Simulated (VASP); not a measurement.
Given:

```
CELL_PARAMETERS angstrom
     -3.14415     3.13423     3.13423
      1.57207    -1.57526     1.57526
      1.57207     1.57526    -1.57526
ATOMIC_POSITIONS crystal
  W  0.00000 0.00000 0.00000
  Mo 0.50000 0.00000 0.00000
```

Computed with PBEsol GGA, VASP's PBE PAW potentials (set 64) (plane waves; VASP). Run with 400 eV cut-off, 9×18×18 Γ-centred mesh, tetrahedra with Blöchl corrections, potentials W_sv Mo_sv.

Unless said otherwise, spin-orbit coupling is left out, though it shifts the bands of the heavy elements here.

**Question.** Tabulate the total density of states (states/eV per cell) against energy (eV; zero at the valence-band maximum or, without a gap, the Fermi level).

**Answer.** 
```json
[
 {"E (eV)": "-9.89", "DOS (states/eV)": "0.00"},
 {"E (eV)": "-9.53", "DOS (states/eV)": "0.00"},
 {"E (eV)": "-9.18", "DOS (states/eV)": "0.00"},
 {"E (eV)": "-8.82", "DOS (states/eV)": "0.00"},
 {"E (eV)": "-8.58", "DOS (states/eV)": "0.03"},
 {"E (eV)": "-8.22", "DOS (states/eV)": "0.08"},
 {"E (eV)": "-7.87", "DOS (states/eV)": "0.12"},
 {"E (eV)": "-7.51", "DOS (states/eV)": "0.16"},
 {"E (eV)": "-7.15", "DOS (states/eV)": "0.22"},
 {"E (eV)": "-6.79", "DOS (states/eV)": "0.26"},
 {"E (eV)": "-6.44", "DOS (states/eV)": "0.31"},
 {"E (eV)": "-6.08", "DOS (states/eV)": "0.56"},
 {"E (eV)": "-5.84", "DOS (states/eV)": "0.91"},
 {"E (eV)": "-5.48", "DOS (states/eV)": "1.31"},
 {"E (eV)": "-5.13", "DOS (states/eV)": "1.73"},
 {"E (eV)": "-4.77", "DOS (states/eV)": "2.33"},
 {"E (eV)": "-4.41", "DOS (states/eV)": "2.48"},
 {"E (eV)": "-4.05", "DOS (states/eV)": "1.67"},
 {"E (eV)": "-3.70", "DOS (states/eV)": "0.89"},
 {"E (eV)": "-3.34", "DOS (states/eV)": "3.55"},
 {"E (eV)": "-3.10", "DOS (states/eV)": "3.94"},
 {"E (eV)": "-2.75", "DOS (states/eV)": "2.25"},
 {"E (eV)": "-2.39", "DOS (states/eV)": "1.79"},
 {"E (eV)": "-2.03", "DOS (states/eV)": "3.50"},
 {"E (eV)": "-1.67", "DOS (states/eV)": "2.98"},
 {"E (eV)": "-1.32", "DOS (states/eV)": "1.54"},
 {"E (eV)": "-0.96", "DOS (states/eV)": "1.03"},
 {"E (eV)": "-0.60", "DOS (states/eV)": "0.72"},
 {"E (eV)": "-0.36", "DOS (states/eV)": "0.88"},
 {"E (eV)": "-0.01", "DOS (states/eV)": "1.03"},
 {"E (eV)": "0.35", "DOS (states/eV)": "1.58"},
 {"E (eV)": "0.71", "DOS (states/eV)": "1.78"},
 {"E (eV)": "1.07", "DOS (states/eV)": "2.17"},
 {"E (eV)": "1.42", "DOS (states/eV)": "2.39"},
 {"E (eV)": "1.78", "DOS (states/eV)": "2.02"},
 {"E (eV)": "2.14", "DOS (states/eV)": "2.34"},
 {"E (eV)": "2.38", "DOS (states/eV)": "2.89"},
 {"E (eV)": "2.73", "DOS (states/eV)": "3.63"},
 {"E (eV)": "3.09", "DOS (states/eV)": "1.47"},
 {"E (eV)": "3.45", "DOS (states/eV)": "0.98"}
]
```
Within 2 eV below the Fermi level the largest weight inside VASP's projection spheres is Mo d, then W d.

The structure was generated: MoW was put into an ordered model structure (Cmmm), which need not be its known phase. It was relaxed first.
